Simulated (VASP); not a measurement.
Here is the system:

```
CELL_PARAMETERS angstrom
      8.75833     0.00000     0.00000
      0.00000     8.75833     0.00000
      0.00000     0.00000     8.75833
ATOMIC_POSITIONS crystal
  Si 0.50000 0.00000 0.00000
  Si 0.75000 0.25000 0.00000
  Si 0.75000 0.00000 0.25000
  Si 0.00000 0.00000 0.00000
  Si 0.25000 0.25000 0.00000
  Si 0.50000 0.50000 0.00000
  Si 0.75000 0.75000 0.00000
  Si 0.25000 0.00000 0.25000
  Si 0.50028 0.25549 0.24733
  Si 0.75262 0.49853 0.24981
  Si 0.50000 0.00000 0.50000
  Si 0.74492 0.25149 0.49526
  Si 0.75000 0.00000 0.75000
  Si 0.00000 0.50000 0.00000
  Si 0.25000 0.75000 0.00000
  Si 0.00000 0.25000 0.25000
  Si 0.25496 0.49570 0.25378
  Si 0.50335 0.75229 0.25007
  Si 0.00000 0.00000 0.50000
  Si 0.24450 0.25101 0.50220
  Si 0.74581 0.74749 0.50173
  Si 0.25000 0.00000 0.75000
  Si 0.50267 0.24790 0.74653
  Si 0.75117 0.49541 0.75555
  Si 0.00000 0.75000 0.25000
  Si 0.00000 0.50000 0.50000
  Si 0.25185 0.74825 0.49740
  Si 0.00000 0.25000 0.75000
  Si 0.25178 0.50104 0.75452
  Si 0.49865 0.74532 0.74511
  Si 0.00000 0.75000 0.75000
  C  0.62500 0.12500 0.12500
  C  0.87500 0.37500 0.12500
  C  0.87500 0.12500 0.37500
  C  0.12500 0.12500 0.12500
  C  0.37500 0.37500 0.12500
  C  0.62500 0.62500 0.12500
  C  0.87500 0.87500 0.12500
  C  0.37500 0.12500 0.37500
  C  0.87500 0.62500 0.37500
  C  0.62500 0.12500 0.62500
  C  0.87500 0.37500 0.62500
  C  0.87500 0.12500 0.87500
  C  0.12500 0.62500 0.12500
  C  0.37500 0.87500 0.12500
  C  0.12500 0.37500 0.37500
  C  0.37400 0.62690 0.36971
  C  0.62500 0.87500 0.37500
  C  0.12500 0.12500 0.62500
  C  0.37341 0.37665 0.62191
  C  0.62331 0.62735 0.62905
  C  0.87500 0.87500 0.62500
  C  0.37500 0.12500 0.87500
  C  0.62500 0.37500 0.87500
  C  0.87500 0.62500 0.87500
  C  0.12500 0.87500 0.37500
  C  0.12500 0.62500 0.62500
  C  0.37500 0.87500 0.62500
  C  0.12500 0.37500 0.87500
  C  0.37500 0.62500 0.87500
  C  0.62500 0.87500 0.87500
  C  0.12500 0.87500 0.87500
```
Cell charge -1.

The numbers are results of PBE GGA, VASP's PBE PAW potentials (set 64) (plane waves; VASP 6.6.1), not measurements. Settings: PREC = Normal, LREAL = Auto, ISYM = 0, NELECT = 249.0, EDIFF = 1E-5, 400 eV cut-off, 1×1×1 Γ-centred mesh, Gaussian smearing of 0.050 eV, potentials Si C. Starting moments (MAGMOM): 62*0.0484. The cell's moment is fixed (NUPDOWN = 3).

At this cut-off the stress carries a Pulay error, which pulls relaxed volumes low. The cell is charged, with a uniform compensating background. The supercell is sampled at Γ alone, which is coarse: total energies, pressure and levels can be off, energies of defects by several tenths of an eV.

Task: The ions are relaxed. Give the cell that the relaxation ends in.

Result: 
```
CELL_PARAMETERS angstrom
      8.75833     0.00000     0.00000
      0.00000     8.75833     0.00000
      0.00000     0.00000     8.75833
ATOMIC_POSITIONS crystal
  Si 0.50049 0.99954 0.00014
  Si 0.74987 0.25002 0.99906
  Si 0.74956 0.99703 0.24910
  Si 0.00130 0.99845 0.99988
  Si 0.24960 0.24983 0.99959
  Si 0.50036 0.49934 0.99933
  Si 0.75010 0.75029 0.99980
  Si 0.24996 0.99885 0.24835
  Si 0.50119 0.24776 0.24571
  Si 0.75210 0.49815 0.24631
  Si 0.50077 0.99831 0.50043
  Si 0.75352 0.24685 0.49940
  Si 0.75028 0.99930 0.74894
  Si 0.00030 0.49933 0.00025
  Si 0.24934 0.75059 0.00069
  Si 0.00248 0.25023 0.24893
  Si 0.25014 0.49953 0.25192
  Si 0.50001 0.74936 0.25189
  Si 0.00066 0.99938 0.50088
  Si 0.25137 0.25337 0.50093
  Si 0.74677 0.74856 0.50108
  Si 0.24955 0.99973 0.74942
  Si 0.50047 0.25339 0.74842
  Si 0.74684 0.49929 0.74900
  Si 0.00106 0.75011 0.24845
  Si 0.00151 0.49916 0.50060
  Si 0.25045 0.74951 0.50110
  Si 0.00074 0.24980 0.74915
  Si 0.25093 0.50060 0.74853
  Si 0.49942 0.74911 0.74864
  Si 0.00012 0.75053 0.74940
  C  0.62701 0.12465 0.12506
  C  0.87513 0.37283 0.12498
  C  0.87511 0.12464 0.37263
  C  0.12563 0.12449 0.12438
  C  0.37644 0.37575 0.12648
  C  0.62414 0.62304 0.12660
  C  0.87534 0.87422 0.12449
  C  0.37769 0.12684 0.37559
  C  0.87321 0.62228 0.37574
  C  0.62446 0.12738 0.62276
  C  0.87275 0.37554 0.62324
  C  0.87560 0.12437 0.87455
  C  0.12413 0.62429 0.12432
  C  0.37562 0.87570 0.12425
  C  0.12501 0.37425 0.37493
  C  0.36279 0.63669 0.36420
  C  0.62542 0.87437 0.37496
  C  0.12442 0.12478 0.62438
  C  0.36509 0.36596 0.63597
  C  0.63453 0.63502 0.63668
  C  0.87526 0.87568 0.62431
  C  0.37567 0.12449 0.87548
  C  0.62542 0.37427 0.87575
  C  0.87554 0.62438 0.87574
  C  0.12390 0.87625 0.37542
  C  0.12429 0.62538 0.62532
  C  0.37467 0.87560 0.62530
  C  0.12371 0.37557 0.87533
  C  0.37445 0.62553 0.87596
  C  0.62451 0.87640 0.87532
  C  0.12508 0.87484 0.87455
```
Cell charge -1. The cell ends with 3.00 μB, on the first 30 sites 0.01 0.00 0.01 0.01 0.01 0.00 0.01 0.00 0.01 0.01 0.00 0.01 0.00 0.01 0.00 0.00 0.00 0.00 0.01 0.00 0.00 0.00 0.00 0.00 0.00 0.00 -0.01 0.00 0.00 0.00 μB.

Task: How much energy does the relaxation gain?

Result: The energy (σ→0) changes by -13.6 meV/atom, in 16 ionic steps.

```json
[
 {"step": "1", "E(σ→0) (eV)": "-447.1741", "max force (eV/Å)": "2.084", "pressure (GPa)": "0.39", "volume (Å³)": "671.84"},
 {"step": "2", "E(σ→0) (eV)": "-447.6724", "max force (eV/Å)": "1.594", "pressure (GPa)": "0.86", "volume (Å³)": "671.84"},
 {"step": "3", "E(σ→0) (eV)": "-447.8054", "max force (eV/Å)": "0.848", "pressure (GPa)": "0.59", "volume (Å³)": "671.84"},
 {"step": "4", "E(σ→0) (eV)": "-447.9374", "max force (eV/Å)": "0.422", "pressure (GPa)": "0.93", "volume (Å³)": "671.84"},
 {"step": "5", "E(σ→0) (eV)": "-447.9378", "max force (eV/Å)": "0.409", "pressure (GPa)": "0.94", "volume (Å³)": "671.84"},
 {"step": "6", "E(σ→0) (eV)": "-447.9914", "max force (eV/Å)": "0.182", "pressure (GPa)": "1.15", "volume (Å³)": "671.84"},
 {"step": "7", "E(σ→0) (eV)": "-447.9915", "max force (eV/Å)": "0.185", "pressure (GPa)": "1.16", "volume (Å³)": "671.84"},
 {"step": "8", "E(σ→0) (eV)": "-448.0090", "max force (eV/Å)": "0.106", "pressure (GPa)": "1.25", "volume (Å³)": "671.84"},
 {"step": "9", "E(σ→0) (eV)": "-448.0090", "max force (eV/Å)": "0.111", "pressure (GPa)": "1.26", "volume (Å³)": "671.84"},
 {"step": "10", "E(σ→0) (eV)": "-448.0150", "max force (eV/Å)": "0.067", "pressure (GPa)": "1.28", "volume (Å³)": "671.84"},
 {"step": "11", "E(σ→0) (eV)": "-448.0151", "max force (eV/Å)": "0.070", "pressure (GPa)": "1.28", "volume (Å³)": "671.84"},
 {"step": "12", "E(σ→0) (eV)": "-448.0173", "max force (eV/Å)": "0.048", "pressure (GPa)": "1.28", "volume (Å³)": "671.84"},
 {"step": "13", "E(σ→0) (eV)": "-448.0173", "max force (eV/Å)": "0.044", "pressure (GPa)": "1.28", "volume (Å³)": "671.84"},
 {"step": "14", "E(σ→0) (eV)": "-448.0181", "max force (eV/Å)": "0.031", "pressure (GPa)": "1.28", "volume (Å³)": "671.84"},
 {"step": "15", "E(σ→0) (eV)": "-448.0182", "max force (eV/Å)": "0.032", "pressure (GPa)": "1.28", "volume (Å³)": "671.84"},
 {"step": "16", "E(σ→0) (eV)": "-448.0185", "max force (eV/Å)": "0.026", "pressure (GPa)": "1.28", "volume (Å³)": "671.84"}
]
```

The cell is a supercell with a defect, built from SiC (zinc blende): vac_Si-vac_C, charge -1.
